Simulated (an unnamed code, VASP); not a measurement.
# Cross-check of ZrTeSe between VASP and the unnamed code, part 2 of 2

One calculation is typed for both programs; each brings its own data sets. How far apart do they land? Of the first pair: The structure shown is the start of the unnamed-code relaxation below; VASP solves that cell, so the two are compared at the walk's first step.

VASP 6.6.1 and the unnamed code.

So far. Step 3 (VASP: single point, PBEsol, start cell, pair 1): The run ends at a pressure of 2.32 GPa, with forces up to 3.3 eV/Å.

## 6. VASP: single point, PBEsol, relaxed cell, pair 2

Level of this step: PBEsol; plane waves and PAW (Zr_sv, Se, Te) (VASP).

The same cell, functional, mesh and smearing now go to VASP, with its own data sets.

File INCAR:

```
SYSTEM = ZrTeSe
PREC = Accurate
ENCUT = 400
EDIFF = 1E-06
NELM = 120
ISMEAR = 0
SIGMA = 0.1
LREAL = .FALSE.
ALGO = Normal
GGA = PS
NBANDS = 18
LASPH = .TRUE.
LORBIT = 11
LWAVE = .FALSE.
LCHARG = .FALSE.
ISIF = 2
LDIPOL = .TRUE.
IDIPOL = 3
DIPOL = 0.5 0.5 0.332
LVHAR = .TRUE.
GGA_COMPAT = .FALSE.
NELMDL = -8
KPAR = 2
```

File POSCAR:

```
ZrTeSe
1.0
    3.8039552524      0.0000000000      0.0000000000
   -1.9019776262      3.2943218834      0.0000000000
    0.0000000000      0.0000000000     30.0000000000
Zr Se Te
1 1 1
Direct
    0.0000000000      0.0000000000      0.3366989245
    0.3333333333      0.6666666667      0.3864499765
    0.6666666667      0.3333333333      0.2735177657
```

File KPOINTS:

```
Automatic mesh
0
Gamma
6 6 1
0 0 0
```

The projector-augmented-wave data sets are Zr_sv, Se and Te (PBE family, release 64).

Command:

```bash
$ mpirun -np 2 vasp_std
```

Numbers of over 12 decimals in the logs are rounded to 6 here.

Log:

```text
[banner, memory and clock lines left out]
running    2 mpi-ranks, on    1 nodes
[...]
[... a notice as in an earlier step ...]

 LDA part: xc-table for (Slater+PW92), standard interpolation
 POSCAR, INCAR and KPOINTS ok, starting setup
[...]
entering main loop
       N       E                     dE             d eps       ncg     rms          rms(c)
DAV:   1     0.154533638062E+03    0.15453E+03   -0.87809E+03   316   0.777E+02
DAV:   2    -0.226913957409E+01   -0.15680E+03   -0.15433E+03   352   0.191E+02
DAV:   3    -0.199860094675E+02   -0.17717E+02   -0.17658E+02   448   0.625E+01
DAV:   4    -0.209466825984E+02   -0.96067E+00   -0.95948E+00   388   0.110E+01
[...]
DAV:  25    -0.196926017651E+02   -0.14390E-05   -0.16023E-08   240   0.471E-04    0.478E-04
DAV:  26    -0.196926039832E+02   -0.22181E-05   -0.50404E-08   254   0.528E-04    0.112E-04
DAV:  27    -0.196926043923E+02   -0.40910E-06   -0.46984E-09   224   0.235E-04
   1 F= -.19692604E+02 E0= -.19689800E+02  d E =-.560924E-02
```

From OUTCAR (step 6):

```text
  Total        0.0398979      0.0398979      0.0585774      0.0000000     -0.0000000      0.0000000
  in kB        0.1700348      0.1700348      0.2496421      0.0000000     -0.0000000      0.0000000
  external PRESSURE =       0.1965706 kB  Pullay stress =       0.0000000 kB

 POSITION                                       TOTAL-FORCE (eV/Angst)
 -----------------------------------------------------------------------------------
      0.00000      0.00000     10.10097         0.000000     -0.000000      0.008109
     -0.00000      2.19621     11.59350        -0.000000      0.000000      0.025313
      1.90198      1.09811      8.20553        -0.000000     -0.000000     -0.033422
 -----------------------------------------------------------------------------------
    total drift:                                0.000000     -0.000000      0.000044

  FREE ENERGIE OF THE ION-ELECTRON SYSTEM (eV)
  ---------------------------------------------------
  free  energy   TOTEN  =       -19.6926043923 eV

  energy  without entropy=      -19.6869951517  energy(sigma->0) =      -19.68979977

[... 1 part as in an earlier step ...]

[... 2 further parts left out ...]
[key lines of the parts left out:]
E-fermi :  -2.6183
```

The run ends at a pressure of 0.02 GPa, with forces up to 0.033 eV/Å.

## 7. Comparison

What differs besides the data sets and the points named for the pairs above, as far as they apply: the data sets hold 44 valence electrons in the unnamed code (on its default PAW (the set named soft_2) files) and 24 in VASP. Total energies have different zeros and are not compared.

The largest component of a force difference here is 28 meV/Å. Where the cell holds vacuum, a pressure given here is an average over it and none of the material.

## 8. The unnamed code: relaxation, PBEsol

This run makes the geometry at which the two programs are then compared.

The structure compared here is the end of the unnamed-code relaxation.

File input.yaml:

```yaml
crystal:
  lattice:
    - [3.8039552524, 0.0, 0.0]
    - [-1.9019776262, 3.2943218834, 0.0]
    - [0.0, 0.0, 30.0]
  atoms:
    - { symbol: Zr, position: [0.0, 0.0, 0.3366989245] }
    - { symbol: Se, position: [0.3333333333, 0.6666666667, 0.3864499765] }
    - { symbol: Te, position: [0.6666666667, 0.3333333333, 0.2735177657] }
  periodic: [true, true, false]
kpoints:
  mp_grid: { grid: [12, 12, 1] }
hamiltonian:
  xc: pbesol
scf:
  occupations: { method: gaussian, width: 0.1 }
output:
  forces: true
  stress: true
  eigenvalues: true
  write_density: true
  write_potential: true
  elf: true
  volumetric_format: npy
relax:
  adjacent_minimum: "off"
  f_tol: 0.005
  max_steps: 80
  cell: { stress_2d_tol: 0.02 }
```

Command:

```bash
$ dft run input.yaml --threads 8 --pin off --max-ram 14336MiB --backend cpu --events-out ev --progress --plain --runs-dir out
```

Log:

```text
[...]
Crystal: 3 atoms, lattice volume = 375.944 Å³
Basis set: ecut = 420 eV, 7313 PW (Γ), exchange–correlation on 54×54×432 points (8 copies of the dense FFT grid, shifted against one another)
Bands: 27, of which v1, the nominal top of the filled ones, is band 22 counted from 1 (21 counted from 0)
Symmetry: 6 space group operations
[...]
k-points: 19 of 144 (time reversal used)
[...]
--- Relaxed structure (3 steps of the walk, 3 accepted, 1 SCFs on fresh bases) ---
[...]
cell:  # Å, volume = 376.5160 Å³
    - [3.806850, 0.0, 0]
    - [-1.903425, 3.296829, 0]
    - [0, 0, 30.0]
  atoms:
    - { symbol: Zr, position: [0, 0, 0.336700] }
    - { symbol: Se, position: [0.333333, 0.666667, 0.386354] }
    - { symbol: Te, position: [0.666667, 0.333333, 0.273613] }
[key lines of the parts left out:]
SCF converged after 7 iterations
Free energy (F): -16457.608254 eV
Fermi energy:    -4.948130 eV
P = ½ c Tr σ = 0.0195 N/m
```

Run time: 22 s. Hardware: 8 threads of Arm Neoverse N1, shared host.

## 9. VASP: single point, PBEsol, relaxed cell, pair 3

The same cell, functional, mesh and smearing now go to VASP, with its own data sets.

INCAR is that of step 6.

File POSCAR:

```
ZrTeSe
1.0
    3.8068502335      0.0000000000      0.0000000000
   -1.9034251167      3.2968290106      0.0000000000
    0.0000000000      0.0000000000     30.0000000000
Zr Se Te
1 1 1
Direct
    0.0000000000      0.0000000000      0.3366996262
    0.3333333333      0.6666666667      0.3863535559
    0.6666666667      0.3333333333      0.2736134847
```

File KPOINTS:

```
Automatic mesh
0
Gamma
12 12 1
0 0 0
```

Command:

```bash
$ mpirun -np 2 vasp_std
```

Log:

```text
[... set-up lines as in an earlier step ...]
 entering main loop
       N       E                     dE             d eps       ncg     rms          rms(c)
DAV:   1     0.133029590178E+03    0.13303E+03   -0.89732E+03   900   0.780E+02
DAV:   2    -0.552130001005E+01   -0.13855E+03   -0.13591E+03   964   0.186E+02
DAV:   3    -0.203670017419E+02   -0.14846E+02   -0.14796E+02  1244   0.552E+01
DAV:   4    -0.209760459968E+02   -0.60904E+00   -0.60789E+00  1036   0.943E+00
[...]
DAV:  25    -0.197053182612E+02   -0.16428E-05   -0.23579E-08   662   0.448E-04    0.276E-04
DAV:  26    -0.197053205708E+02   -0.23096E-05   -0.47420E-08   656   0.572E-04    0.161E-04
DAV:  27    -0.197053208832E+02   -0.31242E-06   -0.43536E-09   600   0.250E-04
   1 F= -.19705321E+02 E0= -.19702307E+02  d E =-.602707E-02
```

From OUTCAR (step 9):

```text
  Total        0.0510085      0.0510085      0.0621699      0.0000000      0.0000000      0.0000000
  in kB        0.2170551      0.2170551      0.2645498      0.0000000      0.0000000      0.0000000
  external PRESSURE =       0.2328867 kB  Pullay stress =       0.0000000 kB

 POSITION                                       TOTAL-FORCE (eV/Angst)
 -----------------------------------------------------------------------------------
      0.00000      0.00000     10.10099        -0.000000     -0.000000     -0.000169
     -0.00000      2.19789     11.59061        -0.000000      0.000000      0.031068
      1.90343      1.09894      8.20840         0.000000     -0.000000     -0.030899
 -----------------------------------------------------------------------------------
    total drift:                                0.000000     -0.000000      0.000067

  FREE ENERGIE OF THE ION-ELECTRON SYSTEM (eV)
  ---------------------------------------------------
  free  energy   TOTEN  =       -19.7053208832 eV

  energy  without entropy=      -19.6992938087  energy(sigma->0) =      -19.70230735

[... 3 further parts left out ...]
[key lines of the parts left out:]
E-fermi :  -2.6105
```

The run ends at a pressure of 0.02 GPa, with forces up to 0.031 eV/Å.

## 10. Side by side

What differs besides the data sets and the points named for the pairs above, as far as they apply: the data sets hold 44 valence electrons in the unnamed code (on its default PAW (the set named soft_2) files) and 24 in VASP; the cutoff is 420 eV in the unnamed code and 400 eV in VASP. Total energies have different zeros and are not compared.

The largest component of a force difference here is 29 meV/Å. Where the cell holds vacuum, a pressure given here is an average over it and none of the material.

## 11. What came out

```yaml
r_m_s_force_difference_single_point_pbesol_start_cell_pair_1: 1.2 % of the r.m.s. force
r_m_s_force_difference_single_point_pbesol_relaxed_cell_pair_2: 13 meV/Å
r_m_s_force_difference_single_point_pbesol_relaxed_cell_pair_3: 13 meV/Å
```

What this shows: The r.m.s. force difference is 13 meV/Å (single point, PBEsol, relaxed cell, pair 3), beyond the 12 meV/Å picked in this series as the mark of a large difference. The data sets hold unlike numbers of valence electrons (44 in the unnamed code and 24 in VASP), so part of the differences may come from the potentials. What causes the difference of the single point, PBEsol, relaxed cell, pair 2 pair stays open here. What causes the difference of the single point, PBEsol, relaxed cell, pair 3 pair stays open here. 1 further pair of this series is not shown here. How closely two codes agree says nothing of how well the functional describes the real material.

[Lines on the potential files, build, host, timing and source positions are cut from VASP's logs without a mark.]

[Logs are printed without paths, hosts, clocks, repeated set-up lines and the standing remarks that a program may print on its own settings, such as how far it seeks lower states.]

[Hosts, paths, dates, database ids (printed as entryN), source tags and the programs' standing remarks are cut or masked in the printed files.]

[VASP runs that did not converge can be left out without a line of their own.]
